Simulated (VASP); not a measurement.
Given:

```yaml
crystal:
  lattice:
    - [0.00000, 3.21148, 3.21148]
    - [3.21148, 0.00000, 3.21148]
    - [3.21148, 3.21148, 0.00000]
  atoms:
    - { symbol: Mg, position: [0.25000, 0.25000, 0.25000] }
    - { symbol: Mg, position: [0.75000, 0.75000, 0.75000] }
    - { symbol: Si, position: [0.00000, 0.00000, 0.00000] }
```

Computed with PBE GGA, VASP's PBE PAW potentials (set 64) (plane waves; VASP). Numerical set-up: 520 eV cut-off, 7×7×7 Γ-centred mesh, Gaussian smearing of 0.050 eV, potentials Mg Si.

Give the stress tensor in GPa (positive for a compressed cell).

```
-1.54   0.00   0.00
 0.00  -1.54   0.00
 0.00   0.00  -1.54
```
The pressure is its mean diagonal, -1.54 GPa.

The compound is Mg2Si in the antifluorite structure. This cell is one point of a volume scan, at 1.03 of the reference volume.
